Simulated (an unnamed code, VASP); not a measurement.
# SiTe2: VASP beside the unnamed code

One calculation is typed for both programs; each brings its own data sets. How far apart do they land? The cell is generated by rule, not measured, and may not be a known phase. The cell is taken from a series of runs on this material, whose earlier steps may have relaxed, scaled, displaced or heated it; both programs get it as it stands.

Main program and level: unnamed code; plane waves, with VASP 6.6.1 beside it; r2SCAN.

The structure was built from a prototype and need not be the compound's stable phase.

### 1. The starting structure

It takes space group Pmn2_1 (No. 31, orthorhombic). Conventional cell: a = 3.778 Å, b = 7.705 Å, c = 6.585 Å, α = 90.00°, β = 90.00°, γ = 90.00°. Nearest to Si lie 5 Te at 2.57 to 2.77 Å. Nearest to Te lie 2 Si at 2.59 Å. Nearest to Te lie 3 Si at 2.57 to 2.77 Å. Farther neighbours and most contacts between anions are not listed.

Structure file:

```cif
data_structure
_symmetry_space_group_name_H-M 'P 1'
_symmetry_Int_Tables_number 1
_cell_length_a 3.7780
_cell_length_b 7.7047
_cell_length_c 6.5852
_cell_angle_alpha 90.000
_cell_angle_beta 90.000
_cell_angle_gamma 90.000
_cell_volume 191.68
loop_
_atom_site_label
_atom_site_type_symbol
_atom_site_fract_x
_atom_site_fract_y
_atom_site_fract_z
_atom_site_occupancy
Si1 Si 0.50000 0.16272 0.43485 1
Si2 Si 0.00000 0.83728 0.93485 1
Te3 Te 0.50000 0.64377 0.78886 1
Te4 Te 0.50000 0.87428 0.23973 1
Te5 Te 0.00000 0.35623 0.28886 1
Te6 Te 0.00000 0.12572 0.73973 1
```

### 2. VASP: relaxation of cell and atoms, r2SCAN

The relaxed volume is the usual yardstick between codes: in a stiff, nearly cubic crystal its relative difference is about their pressure difference at one cell divided by the bulk modulus.

Lines of VASP's logs that name or quote its potential files are left out.

INCAR reads:

```
SYSTEM = SiTe2
PREC = Accurate
ENCUT = 550
EDIFF = 1E-07
NELM = 120
ISMEAR = 0
SIGMA = 0.01
LREAL = .FALSE.
ALGO = Normal
METAGGA = R2SCAN
LASPH = .TRUE.
NBANDS = 22
LORBIT = 11
LWAVE = .FALSE.
LCHARG = .FALSE.
ISIF = 3
IBRION = 2
NSW = 80
EDIFFG = -0.005
GGA_COMPAT = .FALSE.
NELMIN = 4
EFERMI = MIDGAP
LMIXTAU = .TRUE.
KPAR = 2
```

POSCAR reads:

```
SiTe2
1.0
    3.7780380000      0.0000000000      0.0000000000
    0.0000000000      7.7046670000      0.0000000000
    0.0000000000      0.0000000000      6.5851610000
Si Te
2 4
Direct
    0.5000000000      0.1627208548      0.4348502641
    0.0000000000      0.8372791452      0.9348503400
    0.5000000000      0.6437698086      0.7888636284
    0.5000000000      0.8742785379      0.2397303574
    0.0000000000      0.3562301914      0.2888635525
    0.0000000000      0.1257214621      0.7397304333
```

KPOINTS reads:

```
Automatic mesh
0
Gamma
8 4 6
0 0 0
```

Potentials, in the order of the species: Si and Te (PBE family, release 64).

Started as:

```
> mpirun -np 2 vasp_std
```

Numbers of over 12 decimals in the logs are rounded to 6 here.

Output:

```text
[banner, memory and clock lines left out]
running    2 mpi-ranks, on    1 nodes
 distrk:  each k-point on    1 cores,    2 groups
 distr:  one band on    1 cores,    1 groups

 POSCAR found type information on POSCAR SiTe
 POSCAR found :  2 types and       6 ions
|                                                                             |
|               ----> ADVICE to this user running VASP <----                  |
|                                                                             |
|     You enforced a specific xc type in the INCAR file but a different       |
|     [... a line on the potential file left out ...]
|     I HOPE YOU KNOW WHAT YOU ARE DOING!                                     |
|                                                                             |

 LDA part: xc-table for (None), standard interpolation
 POSCAR, INCAR and KPOINTS ok, starting setup
 FFT: planning ... GRIDC
 FFT: planning ... GRID_SOFT
 FFT: planning ... GRID
 WAVECAR not read
 entering main loop
       N       E                     dE             d eps       ncg     rms          rms(c)
DAV:   1     0.456160352124E+02    0.45616E+02   -0.12378E+04  2640   0.126E+03
DAV:   2    -0.112052189252E+03   -0.15767E+03   -0.15164E+03  3490   0.176E+02
DAV:   3    -0.123223582986E+03   -0.11171E+02   -0.10894E+02  3290   0.503E+01
DAV:   4    -0.123490677438E+03   -0.26709E+00   -0.26600E+00  3396   0.901E+00
DAV:   5    -0.123497976198E+03   -0.72988E-02   -0.72959E-02  3656   0.147E+00    0.122E+01
DAV:   6    -0.121013810738E+03    0.24842E+01   -0.33184E-01  3030   0.420E+00    0.879E+00
DAV:   7    -0.116377070186E+03    0.46367E+01   -0.17220E+00  3072   0.680E+00    0.334E+00
DAV:   8    -0.118236517485E+03   -0.18594E+01   -0.63968E-01  2724   0.527E+00    0.691E-01
DAV:   9    -0.118314044438E+03   -0.77527E-01   -0.26739E-02  3294   0.934E-01    0.664E-01
DAV:  10    -0.118457696305E+03   -0.14365E+00   -0.22567E-02  2814   0.120E+00    0.392E-01
DAV:  11    -0.118528946202E+03   -0.71250E-01   -0.28526E-02  2700   0.147E+00    0.133E-01
DAV:  12    -0.118530388631E+03   -0.14424E-02   -0.44647E-03  3126   0.640E-01    0.490E-02
DAV:  13    -0.118531057421E+03   -0.66879E-03   -0.21733E-03  2820   0.436E-01    0.504E-02
DAV:  14    -0.118531328066E+03   -0.27065E-03   -0.58871E-05  3162   0.620E-02    0.391E-02
DAV:  15    -0.118531506461E+03   -0.17840E-03   -0.87637E-05  2880   0.792E-02    0.128E-02
DAV:  16    -0.118531522642E+03   -0.16181E-04   -0.82948E-05  2826   0.883E-02    0.772E-03
DAV:  17    -0.118531555811E+03   -0.33169E-04   -0.27773E-05  2838   0.473E-02    0.411E-03
DAV:  18    -0.118531556593E+03   -0.78263E-06   -0.83867E-07  3300   0.824E-03    0.151E-03
DAV:  19    -0.118531557682E+03   -0.10891E-05   -0.65842E-07  2844   0.832E-03    0.950E-04
DAV:  20    -0.118531557994E+03   -0.31163E-06   -0.26532E-07  2320   0.538E-03    0.114E-03
DAV:  21    -0.118531558036E+03   -0.42289E-07   -0.48247E-08  1614   0.227E-03
   1 F= -.11853156E+03 E0= -.11853156E+03  d E =-.118532E+03
[...]
2 F= -.11853160E+03 E0= -.11853160E+03  d E =-.376945E-04
[...]
3 F= -.11853161E+03 E0= -.11853161E+03  d E =-.520541E-04
[...]
4 F= -.11853161E+03 E0= -.11853161E+03  d E =-.520101E-04
 curvature:  -0.35 expect dE=-0.457E-05 dE for cont linesearch -0.426E-09
 trial: gam= 0.07666 g(F)=  0.445E-05 g(S)=  0.876E-05 ort = 0.453E-06 (trialstep = 0.938E+00)
 search vector abs. value=  0.143E-04
 bond charge predicted
       N       E                     dE             d eps       ncg     rms          rms(c)
DAV:   1    -0.118531621054E+03   -0.10949E-04   -0.31728E-04  2940   0.840E-02    0.168E-02
DAV:   2    -0.118531618793E+03    0.22613E-05   -0.16732E-05  3258   0.216E-02    0.757E-03
DAV:   3    -0.118531618258E+03    0.53452E-06   -0.19243E-06  3120   0.778E-03    0.448E-03
DAV:   4    -0.118531618404E+03   -0.14549E-06   -0.74612E-07  3156   0.461E-03    0.152E-03
DAV:   5    -0.118531618650E+03   -0.24658E-06   -0.11235E-07  1590   0.254E-03    0.902E-04
DAV:   6    -0.118531618829E+03   -0.17854E-06   -0.10143E-07  1524   0.259E-03    0.479E-04
DAV:   7    -0.118531618874E+03   -0.44983E-07   -0.33414E-08  1476   0.143E-03
   5 F= -.11853162E+03 E0= -.11853162E+03  d E =-.882757E-05
 trial-energy change:   -0.000009  1 .order   -0.000008   -0.000012   -0.000004
 step:   1.4701(harm=  1.4701)  dis= 0.00050  next Energy=  -118.531620 (dE=-0.973E-05)
 reached required accuracy - stopping structural energy minimisation
```

OUTCAR, selected parts (step 2):

```text
ion  position               nearest neighbor table
   1  0.500  0.163  0.435-   4 2.57   5 2.59   5 2.59   6 2.77   6 2.77
   2  0.000  0.837  0.935-   6 2.57   3 2.59   3 2.59   4 2.77   4 2.77
   3  0.500  0.644  0.789-   2 2.59   2 2.59   4 3.46
   4  0.500  0.874  0.240-   1 2.57   2 2.77   2 2.77   3 3.46
   5  0.000  0.356  0.289-   1 2.59   1 2.59   6 3.46
   6  0.000  0.126  0.740-   2 2.57   1 2.77   1 2.77   5 3.46

  LATTYP: Found a simple orthorhombic cell.
 ALAT       =     3.7780380000
 B/A-ratio  =     1.7430107903
 C/A-ratio  =     2.0393302026

 Subroutine GETGRP returns: Found  4 space group operations
 (whereof  2 operations were pure point group operations)

The static configuration has the point symmetry C_1h.
 The point group associated with its full space group is C_2v.

 Found     60 irreducible k-points:

   k-points           NKPTS =     60   k-points in BZ     NKDIM =     60   number of bands    NBANDS=     22

   dimension x,y,z NGX =    30 NGY =   60 NGZ =   50
   dimension x,y,z NGXF=    60 NGYF=  120 NGZF=  100

   ENCUT  =  550.0 eV  40.42 Ry    6.36 a.u.   7.22 14.73 12.59*2*pi/ulx,y,z

   NELECT =      32.0000    total number of electrons

 k-points in reciprocal lattice and weights: Automatic mesh
   0.00000000  0.00000000  0.00000000       0.005
   0.12500000  0.00000000  0.00000000       0.010
   0.25000000  0.00000000  0.00000000       0.010
   0.37500000  0.00000000  0.00000000       0.010
   0.50000000  0.00000000  0.00000000       0.005
   0.00000000  0.25000000  0.00000000       0.010
   0.12500000  0.25000000  0.00000000       0.021
   0.25000000  0.25000000  0.00000000       0.021
   0.37500000  0.25000000  0.00000000       0.021
[...]
0.37500000  0.50000000  0.50000000       0.010
   0.50000000  0.50000000  0.50000000       0.005

 average (electrostatic) potential at core
       1 -88.7789       2 -88.7790       3 -94.3252       4 -94.6727       5 -94.3252
       6 -94.6727

 E-fermi :   4.8209

 k-point     1 :       0.0000    0.0000    0.0000
  band No.  band energies     occupation
    ...
     12       3.2424      2.00000
     13       3.7967      2.00000
     14       4.2428      2.00000
     15       4.5839      2.00000
     16       4.6182      2.00000
     17       5.2016      0.00000
     18       5.6576      0.00000
     19       7.1081      0.00000
     20       7.5025      0.00000
     21       8.1126      0.00000
    ...

 k-point     2 :       0.1250    0.0000    0.0000
  band No.  band energies     occupation
    ...
     12       3.0797      2.00000
     13       3.3456      2.00000
     14       3.6495      2.00000
     15       4.1838      2.00000
     16       4.5473      2.00000
     17       5.9433      0.00000
     18       6.6932      0.00000
     19       7.2205      0.00000
     20       7.5292      0.00000
     21       8.3014      0.00000
    ...

 k-point     3 :       0.2500    0.0000    0.0000
  band No.  band energies     occupation
    ...
     12       1.8977      2.00000
     13       2.7364      2.00000
     14       3.5508      2.00000
     15       3.7498      2.00000
     16       4.4222      2.00000
     17       5.5505      0.00000
     18       6.7266      0.00000
     19       7.3711      0.00000
     20       7.9931      0.00000
     21       8.7499      0.00000
    ...

  Total        0.0005189     -0.0057383     -0.0108467      0.0000000      0.0000000      0.0000000
  in kB        0.0043341     -0.0479302     -0.0905986      0.0000000      0.0000000      0.0000000
  external PRESSURE =      -0.0447315 kB  Pullay stress =       0.0000000 kB

  energy-cutoff  :      550.00
  volume of cell :      191.82
      direct lattice vectors                 reciprocal lattice vectors
     3.777739986  0.000000000  0.000000000     0.264708530  0.000000000  0.000000000
     0.000000000  7.709124907  0.000000000     0.000000000  0.129716409  0.000000000
     0.000000000  0.000000000  6.586405094     0.000000000  0.000000000  0.151827892

 POSITION                                       TOTAL-FORCE (eV/Angst)
 -----------------------------------------------------------------------------------
      1.88887      1.25412      2.86435         0.000000     -0.001583     -0.001379
      0.00000      6.45501      6.15756         0.000000      0.001583     -0.001379
      1.88887      4.96213      5.19539         0.000000     -0.001538     -0.000339
      1.88887      6.73917      1.57910         0.000000     -0.004417      0.001717
      0.00000      2.74700      1.90218         0.000000      0.001538     -0.000339
      0.00000      0.96995      4.87230         0.000000      0.004417      0.001717
 -----------------------------------------------------------------------------------
    total drift:                               -0.000000     -0.000232     -0.000190

  FREE ENERGIE OF THE ION-ELECTRON SYSTEM (eV)
  ---------------------------------------------------
  free  energy   TOTEN  =      -118.5316188739 eV

  energy  without entropy=     -118.5316188739  energy(sigma->0) =     -118.53161887

 reached required accuracy - stopping structural energy minimisation

 total charge
# of ion       s       p       d       tot
------------------------------------------
    1        0.756   0.754   0.000   1.510
    2        0.756   0.754   0.000   1.510
    3        1.396   1.995   0.034   3.425
    4        1.406   1.973   0.044   3.423
    5        1.396   1.995   0.034   3.425
    6        1.406   1.973   0.044   3.423
--------------------------------------------------
tot          7.117   9.444   0.156  16.717

[... 3 further parts left out ...]
```

The run keeps the 4 symmetry operations of its start, so it cannot find a distortion of lower symmetry.

(Part 1 of 2 ends here.)

[Lines on the potential files, build, host, timing and source positions are cut from VASP's logs without a mark.]

[Logs are printed without paths, hosts, clocks, repeated set-up lines and the standing remarks that a program may print on its own settings, such as how far it seeks lower states.]

[Hosts, paths, dates, database ids (printed as entryN), source tags and the programs' standing remarks are cut or masked in the printed files.]

[VASP runs that did not converge can be left out without a line of their own.]
